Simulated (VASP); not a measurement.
VASP runs on SbRu (space group Pm-3m) share one base input (PBE GGA, plane waves, VASP's PBE PAW potentials (set 64)) and change the settings named in each case.

File POSCAR:
```
SbRu
1
    3.3137620000     0.0000000000     0.0000000000
    0.0000000000     3.3137620000     0.0000000000
    0.0000000000     0.0000000000     3.3137620000
Ru Sb
1 1
Direct
  0.0000000000   0.0000000000   0.0000000000
  0.5000000000   0.5000000000   0.5000000000
```

**KPOINTS**
```
K-points
0
Gamma
  5 5 5
```

### INCAR
```
SYSTEM = SbRu
PREC = Accurate
ENCUT = 300
EDIFF = 1E-6
NELM = 100
ALGO = Normal
LREAL = .FALSE.
LASPH = .TRUE.
ISMEAR = 0
SIGMA = 0.136
GGA = PE
LMAXMIX = 4
LWAVE = .FALSE.
LCHARG = .FALSE.
ISIF = 2
```

POTCAR, in this order: Ru_pv Sb (PBE.64 set). Program: vasp_std.

```json
[
 {"change": "base run", "E(σ→0) (eV/atom)": "-6.5210", "pressure (GPa)": "-6.33", "−TS (eV)": "-0.0271"},
 {"change": "GGA removed, POTCAR Ru_pv Sb (LDA.64 set)", "E(σ→0) (eV/atom)": "-7.5486", "pressure (GPa)": "-15.07", "−TS (eV)": "-0.0273"},
 {"change": "GGA_COMPAT = .FALSE., LNONCOLLINEAR = .TRUE., LSORBIT = .TRUE., MAGMOM = 0.0 0.0 0.0 0.0 0.0 0.0, program vasp_ncl", "E(σ→0) (eV/atom)": "-6.6160", "pressure (GPa)": "[?]", "−TS (eV)": "[?]"},
 {"change": "KPOINTS 1×1×1 Γ-centred mesh", "E(σ→0) (eV/atom)": "-0.9104", "pressure (GPa)": "26.40", "−TS (eV)": "-0.4214"}
]
```

### Question
Fill in the missing entries.

### Answer

- GGA_COMPAT = .FALSE., LNONCOLLINEAR = .TRUE., LSORBIT = .TRUE., MAGMOM = 0.0 0.0 0.0 0.0 0.0 0.0, program vasp_ncl, pressure (GPa): -6.19
- GGA_COMPAT = .FALSE., LNONCOLLINEAR = .TRUE., LSORBIT = .TRUE., MAGMOM = 0.0 0.0 0.0 0.0 0.0 0.0, program vasp_ncl, −TS (eV): -0.0268

Energies of different potentials or functionals have different zeros.  Unless said otherwise, spin-orbit coupling is left out, though it shifts the bands of the heavy elements here. At 300 eV the pressure can carry a Pulay error.

Left out are runs that ran out of time, are held back, or changed the cell or the kind of run, fixed moments of cells without a moment, rows past the twelfth, gaps on odd meshes, pressures of charged cells and columns that move by less than the noise.

The structure was generated: SbRu was put into an ordered model structure, which need not be its known phase. The cell was not relaxed at this level.
